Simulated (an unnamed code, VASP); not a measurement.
# W2CO2 in two plane-wave programs, part 2 of 2

One calculation is typed for both programs; each brings its own data sets. How far apart do they land? The structure shown is the start of the unnamed-code relaxation below; VASP solves that cell, so the two are compared at the walk's first step.

VASP 6.6.1 and the unnamed code.

So far: The starting structure; the unnamed code: relaxation, PBE.

### 3. VASP: single point, PBE, start cell

Level of this step: PBE, no spin polarisation; plane waves and PAW (C, W, O) (VASP).

The same cell, functional, mesh and smearing now go to VASP, with its own data sets.

Lines of VASP's logs that name or quote its potential files are left out.

The input, INCAR:

```
SYSTEM = W2CO2
PREC = Accurate
ENCUT = 520
EDIFF = 1E-06
NELM = 120
ISMEAR = 1
SIGMA = 0.2
LREAL = .FALSE.
ALGO = Normal
GGA = PE
NBANDS = 38
LASPH = .TRUE.
LORBIT = 11
LWAVE = .FALSE.
LCHARG = .FALSE.
ISIF = 2
LDIPOL = .TRUE.
IDIPOL = 3
DIPOL = 0.5 0.5 0.307
LVHAR = .TRUE.
GGA_COMPAT = .FALSE.
NELMDL = -8
KPAR = 2
```

The input, POSCAR:

```
W2CO2
1.0
    3.1120560000      0.0000000000      0.0000000000
    0.0000000000      5.3902400000      0.0000000000
    0.0000000000      0.0000000000     32.6000000000
C W O
2 4 4
Direct
    0.9742935217      0.0000000000      0.3067484663
    0.5257064783      0.5000000000      0.3067484663
    0.0226740778      0.3333333952      0.3406406748
    0.4773262435      0.8333333952      0.3406406748
    0.4773262435      0.1666666048      0.2728562577
    0.0226740778      0.6666666048      0.2728562577
    0.5088080035      0.1666666048      0.3754383129
    0.9911923179      0.6666666048      0.3754383129
    0.9911919965      0.3333333952      0.2380586196
    0.5088080035      0.8333333952      0.2380586196
```

The input, KPOINTS:

```
Automatic mesh
0
Gamma
12 8 1
0 0 0
```

Potentials, in the order of the species: C, W and O (PBE family, release 64).

Launch:

```console
$ mpirun -np 2 vasp_std
```

Numbers of over 12 decimals in the logs are rounded to 6 here.

The log of the run:

```text
[banner, memory and clock lines left out]
running    2 mpi-ranks, on    1 nodes
 distrk:  each k-point on    1 cores,    2 groups
 distr:  one band on    1 cores,    1 groups

 POSCAR found type information on POSCAR C W O
 POSCAR found :  3 types and      10 ions
 LDA part: xc-table for (Slater+PW92), standard interpolation
 POSCAR, INCAR and KPOINTS ok, starting setup
 FFT: planning ... GRIDC
 FFT: planning ... GRID_SOFT
 FFT: planning ... GRID
 WAVECAR not read
 entering main loop
       N       E                     dE             d eps       ncg     rms          rms(c)
DAV:   1     0.511000927435E+03    0.51100E+03   -0.20813E+04  2756   0.112E+03
DAV:   2    -0.236356944765E+02   -0.53464E+03   -0.51676E+03  4140   0.271E+02
DAV:   3    -0.114202282769E+03   -0.90567E+02   -0.89521E+02  3240   0.124E+02
DAV:   4    -0.117466613263E+03   -0.32643E+01   -0.32320E+01  3720   0.262E+01
DAV:   5    -0.117551586140E+03   -0.84973E-01   -0.84556E-01  3616   0.377E+00
DAV:   6    -0.117554560549E+03   -0.29744E-02   -0.29712E-02  3532   0.715E-01
DAV:   7    -0.117554709168E+03   -0.14862E-03   -0.14857E-03  3736   0.139E-01
DAV:   8    -0.117554716018E+03   -0.68502E-05   -0.68499E-05  3398   0.296E-02    0.704E+01
DAV:   9    -0.999890231519E+02    0.17566E+02   -0.10077E+02  3332   0.457E+01    0.247E+01
DAV:  10    -0.995290310546E+02    0.45999E+00   -0.15199E+01  3370   0.230E+01    0.156E+01
DAV:  11    -0.988034319017E+02    0.72560E+00   -0.36150E+00  3694   0.127E+01    0.817E-01
DAV:  12    -0.988236237172E+02   -0.20192E-01   -0.40071E-01  3042   0.362E+00    0.116E+00
DAV:  13    -0.988223042649E+02    0.13195E-02   -0.24388E-02  3716   0.784E-01    0.504E-01
DAV:  14    -0.988215975520E+02    0.70671E-03   -0.78147E-03  3242   0.381E-01    0.217E-01
[...]
DAV:  19    -0.988217733363E+02   -0.94334E-04   -0.70492E-06  2580   0.106E-02    0.428E-03
DAV:  20    -0.988218093661E+02   -0.36030E-04   -0.24942E-06  2366   0.548E-03    0.273E-03
DAV:  21    -0.988218273769E+02   -0.18011E-04   -0.96777E-07  1936   0.394E-03    0.401E-03
DAV:  22    -0.988218353599E+02   -0.79830E-05   -0.44685E-07  1666   0.341E-03    0.109E-03
DAV:  23    -0.988218397862E+02   -0.44263E-05   -0.12261E-07  1516   0.215E-03    0.153E-03
DAV:  24    -0.988218430128E+02   -0.32266E-05   -0.89435E-08  1570   0.109E-03    0.403E-04
DAV:  25    -0.988218441717E+02   -0.11589E-05   -0.29050E-08  1462   0.692E-04    0.294E-04
DAV:  26    -0.988218451270E+02   -0.95527E-06   -0.27743E-08  1540   0.474E-04
   1 F= -.98821845E+02 E0= -.98822226E+02  d E =0.114188E-02
```

Hardware: 2 MPI ranks of Intel Xeon Platinum 8375C at 2.90GHz (Ice Lake), shared host.

Parts of OUTCAR (step 3):

```text
ion  position               nearest neighbor table
   1  0.974  0.000  0.307-   4 2.10   5 2.10   3 2.11   6 2.11   4 2.12   5 2.12
   2  0.526  0.500  0.307-   3 2.10   6 2.10   4 2.11   5 2.11   3 2.12   6 2.12
   3  0.023  0.333  0.341-   7 2.09   2 2.10   1 2.11   2 2.12   8 2.13   7 2.16   5 2.77   6 2.85
                             5 2.93   4 3.04   4 3.04   4 3.18   4 3.18
   4  0.477  0.833  0.341-   8 2.09   1 2.10   2 2.11   1 2.12   7 2.13   8 2.16   6 2.77   5 2.85
                             6 2.93   3 3.04   3 3.04   3 3.18   3 3.18
   5  0.477  0.167  0.273-   9 2.09   1 2.10   2 2.11   1 2.12  10 2.13   9 2.16   3 2.77   4 2.85
                             3 2.93   6 3.04   6 3.04   6 3.18   6 3.18
   6  0.023  0.667  0.273-  10 2.09   2 2.10   1 2.11   2 2.12   9 2.13  10 2.16   4 2.77   3 2.85
                             4 2.93   5 3.04   5 3.04   5 3.18   5 3.18
   7  0.509  0.167  0.375-   3 2.09   4 2.13   3 2.16
   8  0.991  0.667  0.375-   4 2.09   3 2.13   4 2.16
   9  0.991  0.333  0.238-   5 2.09   6 2.13   5 2.16
  10  0.509  0.833  0.238-   6 2.09   5 2.13   6 2.16

  LATTYP: Found a simple orthorhombic cell.
 ALAT       =     3.1120560000
 B/A-ratio  =     1.7320510942
 C/A-ratio  =    10.4753899030

 Subroutine GETGRP returns: Found  4 space group operations
 (whereof  1 operations were pure point group operations)

The static configuration has the point symmetry C_1 .
 The point group associated with its full space group is C_2h.

 Found     35 irreducible k-points:

   k-points           NKPTS =     35   k-points in BZ     NKDIM =     35   number of bands    NBANDS=     38

   dimension x,y,z NGX =    24 NGY =   40 NGZ =  250
   dimension x,y,z NGXF=    48 NGYF=   80 NGZF=  500

   ENCUT  =  520.0 eV  38.22 Ry    6.18 a.u.   5.79 10.02 60.61*2*pi/ulx,y,z

   NELECT =      56.0000    total number of electrons

 k-points in reciprocal lattice and weights: Automatic mesh
   0.00000000  0.00000000  0.00000000       0.010
   0.08333333  0.00000000  0.00000000       0.021
   0.16666667  0.00000000  0.00000000       0.021
   0.25000000  0.00000000  0.00000000       0.021
   0.33333333  0.00000000  0.00000000       0.021
   0.41666667  0.00000000  0.00000000       0.021
   0.50000000  0.00000000  0.00000000       0.010
   0.00000000  0.12500000  0.00000000       0.021
   0.08333333  0.12500000  0.00000000       0.042
[...]
0.41666667  0.50000000  0.00000000       0.021
   0.50000000  0.50000000  0.00000000       0.010

 dipolmoment           0.000000      0.000000      0.000000 electrons x Angstroem

 average (electrostatic) potential at core
       1 -59.1242       2 -59.1242       3 -50.7832       4 -50.7832       5 -50.7832
       6 -50.7832       7 -79.6467       8 -79.6467       9 -79.6467      10 -79.6467

 E-fermi :  -3.2921

 k-point     1 :       0.0000    0.0000    0.0000
  band No.  band energies     occupation
    ...
     24      -6.0850      2.00000
     25      -5.9750      2.00000
     26      -5.8925      2.00000
     27      -5.8790      2.00000
     28      -4.2656      2.00000
     29      -2.7765     -0.00162
     30      -2.7311     -0.00053
     31      -2.6955     -0.00021
     32      -2.6817     -0.00014
     33      -2.1572     -0.00000
    ...

 k-point     2 :       0.0833    0.0000    0.0000
  band No.  band energies     occupation
    ...
     24      -6.0415      2.00000
     25      -5.6777      2.00000
     26      -5.4636      2.00000
     27      -5.3692      2.00000
     28      -4.1612      2.00000
     29      -3.0094     -0.06253
     30      -2.8164     -0.00391
     31      -2.5783     -0.00001
     32      -2.5459     -0.00000
     33      -2.0581     -0.00000
    ...

 k-point     3 :       0.1667    0.0000    0.0000
  band No.  band energies     occupation
    ...
     25      -5.3728      2.00000
     26      -5.1459      2.00000
     27      -4.9505      2.00000
     28      -3.7626      2.00436
     29      -3.2719      0.82960
     30      -3.1381      0.03596
     31      -2.3897     -0.00000
     32      -2.3242     -0.00000
     33      -1.7830     -0.00000
     34      -1.6067     -0.00000
    ...

  Total        1.1880629     -0.5619698     -0.3321399      0.0000000     -0.6063456      0.0000000
  in kB        3.4807826     -1.6464572     -0.9731024      0.0000000     -1.7764694      0.0000000
  external PRESSURE =       0.2870743 kB  Pullay stress =       0.0000000 kB

  energy-cutoff  :      520.00
  volume of cell :      546.86
      direct lattice vectors                 reciprocal lattice vectors
     3.112056000  0.000000000  0.000000000     0.321330979  0.000000000  0.000000000
     0.000000000  5.390240000  0.000000000     0.000000000  0.185520496  0.000000000
     0.000000000  0.000000000 32.600000000     0.000000000  0.000000000  0.030674847

 POSITION                                       TOTAL-FORCE (eV/Angst)
 -----------------------------------------------------------------------------------
      3.03206      0.00000     10.00000         0.067504      0.000000      0.000000
      1.63603      2.69512     10.00000        -0.067504      0.000000      0.000000
      0.07056      1.79675     11.10489         0.203612     -0.028684     -0.016044
      1.48547      4.49187     11.10489        -0.203612     -0.028684     -0.016044
      1.48547      0.89837      8.89511        -0.203612      0.028684      0.016044
      0.07056      3.59349      8.89511         0.203612      0.028684      0.016044
      1.58344      0.89837     12.23929         0.029944     -0.053034     -0.013943
      3.08465      3.59349     12.23929        -0.029944     -0.053034     -0.013943
      3.08464      1.79675      7.76071        -0.029944      0.053034      0.013943
      1.58344      4.49187      7.76071         0.029944      0.053034      0.013943
 -----------------------------------------------------------------------------------
    total drift:                               -0.001103      0.000042     -0.000215

  FREE ENERGIE OF THE ION-ELECTRON SYSTEM (eV)
  ---------------------------------------------------
  free  energy   TOTEN  =       -98.8218451270 eV

  energy  without entropy=      -98.8229870110  energy(sigma->0) =      -98.82222575

 vacuum level on the upper side and lower side of the slab         2.611         2.611

 total charge
# of ion       s       p       d       tot
------------------------------------------
    1        0.877   1.666   0.000   2.543
    2        0.877   1.666   0.000   2.543
    3        0.577   0.802   4.224   5.603
    4        0.577   0.802   4.224   5.603
    5        0.577   0.802   4.224   5.603
    6        0.577   0.802   4.224   5.603
    7        1.571   3.406   0.000   4.977
    8        1.571   3.406   0.000   4.977
    9        1.571   3.406   0.000   4.977
   10        1.571   3.406   0.000   4.977
--------------------------------------------------
tot         10.346  20.165  16.897  47.408

[... 3 further parts left out ...]
```

This run has no spin polarisation, so a moment on W, if there is one, isn't seen.

### 4. Side by side

Known differences besides the potentials themselves: the unnamed code cuts the interaction across the vacuum, VASP repeats the sheet with a dipole correction (LDIPOL); the data sets hold 88 valence electrons in the unnamed code (on its PAW soft_1 files) and 56 in VASP; the cutoff is 420 eV in the unnamed code and 520 eV in VASP. Total energies have different zeros and are not compared.

Forces (eV/Å; atoms numbered as in POSCAR):

```
atom         unnamed x, y, z            VASP x, y, z
  C1     0.063, 0.000, 0.000     0.068, 0.000, 0.000
  C2    -0.063, 0.000, 0.000    -0.068, 0.000, 0.000
  W3    0.175, -0.030, 0.055   0.204, -0.029, -0.016
  W4   -0.175, -0.030, 0.055  -0.204, -0.029, -0.016
  W5   -0.175, 0.030, -0.055    -0.204, 0.029, 0.016
  W6    0.175, 0.030, -0.055     0.204, 0.029, 0.016
  O7   0.013, -0.048, -0.045   0.030, -0.053, -0.014
  O8  -0.013, -0.048, -0.045  -0.030, -0.053, -0.014
  O9    -0.013, 0.048, 0.045    -0.030, 0.053, 0.014
 O10     0.013, 0.048, 0.045     0.030, 0.053, 0.014
```

The forces differ by 31 meV/Å r.m.s., which is 38.3 % of the r.m.s. force of 0.081 eV/Å (both taken over all components). Where the cell holds vacuum, a pressure given here is an average over it and none of the material.

### 5. Results

| Property | Result |
| --- | --- |
| r.m.s. force difference (single point, PBE, start cell) | 31 meV/Å |

In words: The r.m.s. force difference is 31 meV/Å (single point, PBE, start cell), beyond the 12 meV/Å picked in this series as the mark of a large difference. The data sets hold unlike numbers of valence electrons (88 in the unnamed code and 56 in VASP), so part of the differences may come from the potentials. What causes the difference of the single point, PBE, start cell pair stays open here. How closely two codes agree says nothing of how well the functional describes the real material.

[Lines on the potential files, build, host, timing and source positions are cut from VASP's logs without a mark.]

[Logs are printed without paths, hosts, clocks, repeated set-up lines and the standing remarks that a program may print on its own settings, such as how far it seeks lower states.]

[Hosts, paths, dates, database ids (printed as entryN), source tags and the programs' standing remarks are cut or masked in the printed files.]

[VASP runs that did not converge can be left out without a line of their own.]
